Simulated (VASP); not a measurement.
# From one sheet to two: 1T-TiS2 monolayer, part 2 of 7

What are the lattice, gap and band positions of 1T-TiS2 monolayer, and what does a second sheet change?

VASP 6.6.1; r2SCAN with rVV10, no spin polarisation; plane waves and PAW (Ti, S).

So far: Set-up; Relaxing the monolayer.

### Step 2. Relaxing the monolayer (continued)

The steps of the relaxation:

```tsv
step	energy less that of the first step (eV)	largest force (eV/Å)	pressure (GPa)	volume (Å³)
1	0.0000	1.1517	-1.67	221.55
2	-0.0823	0.2217	0.32	211.77
3	-0.0835	0.3284	0.09	212.77
4	-0.0990	0.2137	0.07	215.29
5	-0.1125	0.0236	0.04	220.44
6	-0.1125	0.0158	0.03	220.28
7	-0.1125	0.0140	-0.02	220.58
```

```tsv
cell as run	before	after	change
a (Å)	3.410	3.403	-0.2 %
b (Å)	3.410	3.403	-0.2 %
```

The atoms that moved most (Å, along periodic axes as changes of fractional coordinates times the final cell, across vacuum about the mean position):

```tsv
atom	dx	dy	dz	length
S2	0.000	0.000	0.089	0.089
S3	0.000	0.000	-0.089	0.089
```

Final coordinates:

```
Ti S
1.0
     3.40255    0.00000    0.00000
    -1.70127    2.94669    0.00000
     0.00000    0.00000   22.00000
Ti S
1 2
Direct
  0.00000 0.00000 0.50000
  0.33333 0.66667 0.43588
  0.66667 0.33333 0.56412
```

Numbers from this step:

* electronic steps: 88
* electrons: 16
* free energy (TOTEN): -32.67 eV
* Fermi energy: -3.392 eV
* metallic: no
* dipole moment: 0, 0, 0 e·Å
* gap on the k-mesh: 0.1822 eV
* least direct gap on the k-mesh: 0.5167 eV

The run ended after 7 ionic steps, 0.113 eV below its first step, once forces and stress met EDIFFG = -0.015.

### Step 3. A second relaxation

The plane waves were chosen for the start cell, so the relaxation is repeated from its end.

The input, INCAR:

```
SYSTEM = TiS2
PREC = Normal
ENCUT = 350
EDIFF = 1E-06
NELM = 120
ISMEAR = 0
SIGMA = 0.03
LREAL = .FALSE.
ALGO = Normal
METAGGA = R2SCAN
LUSE_VDW = .TRUE.
IVDW_NL = 2
BPARAM = 11.95
CPARAM = 0.0093
LASPH = .TRUE.
NBANDS = 14
LORBIT = 11
LWAVE = .FALSE.
LCHARG = .FALSE.
KPAR = 4
IBRION = 2
NSW = 30
ISIF = 3
EDIFFG = -0.015
POTIM = 0.4
IDIPOL = 3
LDIPOL = .TRUE.
DIPOL = 0.5 0.5 0.5
LATTICE_CONSTRAINTS = .TRUE. .TRUE. .FALSE.
```

The input, POSCAR:

```
TiS2
1.0
    3.4025475763      0.0000000000      0.0000000000
   -1.7012737881      2.9466926386      0.0000000000
    0.0000000000      0.0000000000     22.0000000000
Ti S
1 2
Direct
    0.0000000000      0.0000000000      0.5000000000
    0.3333333333      0.6666666667      0.4358813921
    0.6666666667      0.3333333333      0.5641186079
```

The input, KPOINTS:

```
Automatic mesh
0
Gamma
12 12 1
0 0 0
```

The projector-augmented-wave data sets are Ti and S (PBE family, release 64).

Started as:

```sh
$ mpirun -np 4 vasp_std
```

The log of the run:

```text
[banner, memory and clock lines left out]
running    4 mpi-ranks, on    1 nodes
 distrk:  each k-point on    1 cores,    4 groups
 distr:  one band on    1 cores,    1 groups

 POSCAR found type information on POSCAR TiS
 POSCAR found :  2 types and       3 ions
 [... a notice as in an earlier step ...]

 [... a notice as in an earlier step ...]

 LDA part: xc-table for (None), standard interpolation
 POSCAR, INCAR and KPOINTS ok, starting setup
 FFT: planning ... GRIDC
 FFT: planning ... GRID_SOFT
 FFT: planning ... GRID
 WAVECAR not read
 entering main loop
       N       E                     dE             d eps       ncg     rms          rms(c)
Total rVV10 correction in eV:      0.5053866    20.5150460
Total rVV10 correction in eV:      0.5053866    20.5150460
Total rVV10 correction in eV:      0.5053866    20.5150460
Total rVV10 correction in eV:      0.5053866    20.5150460
DAV:   1     0.963841254866E+02    0.96384E+02   -0.41444E+03   532   0.604E+02
DAV:   2    -0.202067220261E+02   -0.11659E+03   -0.10731E+03   780   0.156E+02
DAV:   3    -0.385928744470E+02   -0.18386E+02   -0.17880E+02   694   0.723E+01
DAV:   4    -0.391170150003E+02   -0.52414E+00   -0.52374E+00   694   0.151E+01
DAV:   5    -0.391307596021E+02   -0.13745E-01   -0.13744E-01   782   0.245E+00    0.181E+01
Total rVV10 correction in eV:      0.5114891    20.5163095
Total rVV10 correction in eV:      0.5114891    20.5163095
Total rVV10 correction in eV:      0.5114891    20.5163095
Total rVV10 correction in eV:      0.5114891    20.5163095
DAV:   6    -0.331758400779E+02    0.59549E+01   -0.86212E+00   708   0.353E+01    0.938E+00
Total rVV10 correction in eV:      0.5066898    20.5183325
Total rVV10 correction in eV:      0.5066898    20.5183325
Total rVV10 correction in eV:      0.5066898    20.5183325
Total rVV10 correction in eV:      0.5066898    20.5183325
DAV:   7    -0.331916656116E+02   -0.15826E-01   -0.44338E+00   702   0.331E+01    0.809E+00
Total rVV10 correction in eV:      0.5077087    20.5166042
Total rVV10 correction in eV:      0.5077087    20.5166042
Total rVV10 correction in eV:      0.5077087    20.5166042
Total rVV10 correction in eV:      0.5077087    20.5166042
DAV:   8    -0.328602681985E+02    0.33140E+00   -0.12563E+00   556   0.192E+01    0.380E+00
Total rVV10 correction in eV:      0.5077898    20.5174018
Total rVV10 correction in eV:      0.5077898    20.5174018
Total rVV10 correction in eV:      0.5077898    20.5174018
Total rVV10 correction in eV:      0.5077898    20.5174018
DAV:   9    -0.326909966849E+02    0.16927E+00   -0.50573E-01   658   0.124E+01    0.123E+00
Total rVV10 correction in eV:      0.5081163    20.5171153
Total rVV10 correction in eV:      0.5081163    20.5171153
Total rVV10 correction in eV:      0.5081163    20.5171153
Total rVV10 correction in eV:      0.5081163    20.5171153
DAV:  10    -0.326720448958E+02    0.18952E-01   -0.52978E-02   612   0.256E+00    0.600E-01
Total rVV10 correction in eV:      0.5083008    20.5171261
Total rVV10 correction in eV:      0.5083008    20.5171261
Total rVV10 correction in eV:      0.5083008    20.5171261
Total rVV10 correction in eV:      0.5083008    20.5171261
DAV:  11    -0.326728319784E+02   -0.78708E-03   -0.27343E-03   718   0.367E-01    0.561E-01
Total rVV10 correction in eV:      0.5109496    20.5171948
Total rVV10 correction in eV:      0.5109496    20.5171948
Total rVV10 correction in eV:      0.5109496    20.5171948
Total rVV10 correction in eV:      0.5109496    20.5171948
DAV:  12    -0.326823420831E+02   -0.95101E-02   -0.32083E-02   744   0.274E+00    0.968E-01
Total rVV10 correction in eV:      0.5110214    20.5171570
Total rVV10 correction in eV:      0.5110214    20.5171570
Total rVV10 correction in eV:      0.5110214    20.5171570
Total rVV10 correction in eV:      0.5110214    20.5171570
DAV:  13    -0.326706304979E+02    0.11712E-01   -0.15951E-02   632   0.211E+00    0.308E-01
Total rVV10 correction in eV:      0.5109229    20.5169374
Total rVV10 correction in eV:      0.5109229    20.5169374
Total rVV10 correction in eV:      0.5109229    20.5169374
Total rVV10 correction in eV:      0.5109229    20.5169374
DAV:  14    -0.326711594326E+02   -0.52893E-03   -0.21371E-03   598   0.280E-01    0.735E-02
Total rVV10 correction in eV:      0.5114704    20.5167077
Total rVV10 correction in eV:      0.5114704    20.5167077
Total rVV10 correction in eV:      0.5114704    20.5167077
Total rVV10 correction in eV:      0.5114704    20.5167077
DAV:  15    -0.326716304648E+02   -0.47103E-03   -0.20682E-04   568   0.975E-02    0.675E-02
Total rVV10 correction in eV:      0.5125496    20.5162271
Total rVV10 correction in eV:      0.5125496    20.5162271
Total rVV10 correction in eV:      0.5125496    20.5162271
Total rVV10 correction in eV:      0.5125496    20.5162271
DAV:  16    -0.326722241532E+02   -0.59369E-03   -0.53048E-04   568   0.143E-01    0.101E-01
Total rVV10 correction in eV:      0.5130409    20.5157984
Total rVV10 correction in eV:      0.5130409    20.5157984
Total rVV10 correction in eV:      0.5130409    20.5157984
Total rVV10 correction in eV:      0.5130409    20.5157984
DAV:  17    -0.326725460793E+02   -0.32193E-03   -0.80021E-05   598   0.584E-02    0.995E-02
Total rVV10 correction in eV:      0.5134866    20.5154768
Total rVV10 correction in eV:      0.5134866    20.5154768
Total rVV10 correction in eV:      0.5134866    20.5154768
Total rVV10 correction in eV:      0.5134866    20.5154768
DAV:  18    -0.326728608788E+02   -0.31480E-03   -0.17222E-04   616   0.101E-01    0.207E-02
Total rVV10 correction in eV:      0.5135557    20.5153559
Total rVV10 correction in eV:      0.5135557    20.5153559
Total rVV10 correction in eV:      0.5135557    20.5153559
Total rVV10 correction in eV:      0.5135557    20.5153559
DAV:  19    -0.326729617563E+02   -0.10088E-03   -0.18258E-05   674   0.297E-02    0.203E-02
Total rVV10 correction in eV:      0.5135384    20.5151611
Total rVV10 correction in eV:      0.5135384    20.5151611
Total rVV10 correction in eV:      0.5135384    20.5151611
Total rVV10 correction in eV:      0.5135384    20.5151611
DAV:  20    -0.326731270765E+02   -0.16532E-03   -0.15649E-05   598   0.322E-02    0.918E-03
Total rVV10 correction in eV:      0.5135111    20.5150979
Total rVV10 correction in eV:      0.5135111    20.5150979
Total rVV10 correction in eV:      0.5135111    20.5150979
Total rVV10 correction in eV:      0.5135111    20.5150979
DAV:  21    -0.326731656049E+02   -0.38528E-04   -0.26747E-06   680   0.167E-02    0.701E-03
Total rVV10 correction in eV:      0.5134857    20.5150517
Total rVV10 correction in eV:      0.5134857    20.5150517
Total rVV10 correction in eV:      0.5134857    20.5150517
Total rVV10 correction in eV:      0.5134857    20.5150517
DAV:  22    -0.326731815633E+02   -0.15958E-04   -0.24021E-06   622   0.113E-02    0.318E-03
Total rVV10 correction in eV:      0.5134851    20.5150469
Total rVV10 correction in eV:      0.5134851    20.5150469
Total rVV10 correction in eV:      0.5134851    20.5150469
Total rVV10 correction in eV:      0.5134851    20.5150469
DAV:  23    -0.326731833555E+02   -0.17922E-05   -0.23689E-07   480   0.480E-03    0.248E-03
Total rVV10 correction in eV:      0.5134859    20.5150465
Total rVV10 correction in eV:      0.5134859    20.5150465
Total rVV10 correction in eV:      0.5134859    20.5150465
Total rVV10 correction in eV:      0.5134859    20.5150465
DAV:  24    -0.326731834541E+02   -0.98626E-07   -0.13835E-07   422   0.368E-03
Total rVV10 correction in eV:      0.5134855    20.5150508
Total rVV10 correction in eV:      0.5134855    20.5150508
Total rVV10 correction in eV:      0.5134855    20.5150508
Total rVV10 correction in eV:      0.5134855    20.5150508
Total rVV10 correction in eV:      0.5134865    20.5150479
Total rVV10 correction in eV:      0.5134865    20.5150479
Total rVV10 correction in eV:      0.5134865    20.5150479
Total rVV10 correction in eV:      0.5134865    20.5150479
   1 F= -.32673183E+02 E0= -.32673183E+02  d E =-.326732E+02
 curvature:   0.00 expect dE= 0.000E+00 dE for cont linesearch  0.000E+00
 trial: gam= 0.00000 g(F)=  0.141E-04 g(S)=  0.150E-04 ort = 0.000E+00 (trialstep = 0.100E+01)
 search vector abs. value=  0.292E-04
 reached required accuracy - stopping structural energy minimisation
```

Run time: 1.9 min. Hardware: 4 MPI ranks of AMD EPYC 7R43, shared host; peak memory 1.1 GiB.

Parts of OUTCAR (step 3):

```text
  LATTYP: Found a hexagonal cell.
 ALAT       =     3.4025475763
 C/A-ratio  =     6.4657435368

The static configuration has the point symmetry D_3d.

 Found     19 irreducible k-points:

   ENCUT  =  350.0 eV  25.72 Ry    5.07 a.u.   5.19  5.19 33.56*2*pi/ulx,y,z

   NELECT =      16.0000    total number of electrons

 dipolmoment           0.000000      0.000000      0.000000 electrons x Angstroem

 E-fermi :  -3.3925

 k-point     1 :       0.0000    0.0000    0.0000
  band No.  band energies     occupation
    ...
      4      -6.4907      2.00000
      5      -6.4907      2.00000
      6      -4.9604      2.00000
      7      -3.4827      1.99998
      8      -3.4827      1.99998
      9      -2.9657      0.00000
     10      -2.9657      0.00000
     11      -2.2285      0.00000
     12       0.2767      0.00000
     13       0.2767      0.00000
    ...

 k-point     2 :       0.0833    0.0000    0.0000
  band No.  band energies     occupation
    ...
      4      -6.7397      2.00000
      5      -6.4621      2.00000
      6      -4.7539      2.00000
      7      -4.1886      2.00000
      8      -3.8857      2.00000
      9      -2.7767      0.00000
     10      -2.5775      0.00000
     11      -2.0826      0.00000
     12      -0.0176      0.00000
     13       0.1999      0.00000
    ...

  Total       -0.0241810     -0.0241810     -0.0493659     -0.0000000     -0.0000000     -0.0000000
  in kB       -0.1756400     -0.1756400     -0.3585717     -0.0000000     -0.0000000     -0.0000000
  external PRESSURE =      -0.2366172 kB  Pullay stress =       0.0000000 kB

  energy-cutoff  :      350.00
  volume of cell :      220.58
      direct lattice vectors                 reciprocal lattice vectors
     3.402547576  0.000000000  0.000000000     0.293897433  0.169681762  0.000000000
    -1.701273788  2.946692639  0.000000000     0.000000000  0.339363525  0.000000000
     0.000000000  0.000000000 22.000000000     0.000000000  0.000000000  0.045454545

 POSITION                                       TOTAL-FORCE (eV/Angst)
 -----------------------------------------------------------------------------------
      0.00000      0.00000     11.00000        -0.000000      0.000000      0.000000
     -0.00000      1.96446      9.58939        -0.000000      0.000000      0.013535
      1.70127      0.98223     12.41061         0.000000     -0.000000     -0.013535
 -----------------------------------------------------------------------------------
    total drift:                               -0.000000     -0.000000     -0.000000

  FREE ENERGIE OF THE ION-ELECTRON SYSTEM (eV)
  ---------------------------------------------------
  free  energy   TOTEN  =       -32.6731834541 eV

  energy  without entropy=      -32.6731833985  energy(sigma->0) =      -32.67318343

 vacuum level on the upper side and lower side of the slab         2.577         2.577

 total charge
# of ion       s       p       d       tot
------------------------------------------
    1        0.451   0.816   2.370   3.637
    2        1.346   2.400   0.000   3.746
    3        1.346   2.400   0.000   3.746
--------------------------------------------------
tot          3.142   5.616   2.370  11.128

[... 4 parts as in an earlier step ...]

[... 7 further parts left out ...]
```

Little changed from the start: no atom moved by 0.005 Å and no cell edge by 0.1 %.

Numbers from this step:

```
electronic steps               : 24
Fermi energy                   : -3.393 eV
gap on the k-mesh              : 0.1824 eV
least direct gap on the k-mesh : 0.5170 eV
```

The start already met the threshold, so nothing moved.

(Continued in part 3 of 7.)

[Lines on the potential files, build, host, timing and source positions are cut from VASP's logs without a mark.]

[Logs are printed without paths, hosts, clocks, repeated set-up lines and the standing remarks that a program may print on its own settings, such as how far it seeks lower states.]

[Hosts, paths, dates, database ids (printed as entryN), source tags and the programs' standing remarks are cut or masked in the printed files.]

[Runs that stopped without an error message from VASP are left out.]

[In band tables of VASP the shares of atoms and orbitals are scaled to a sum of 1 inside the atoms' spheres.]
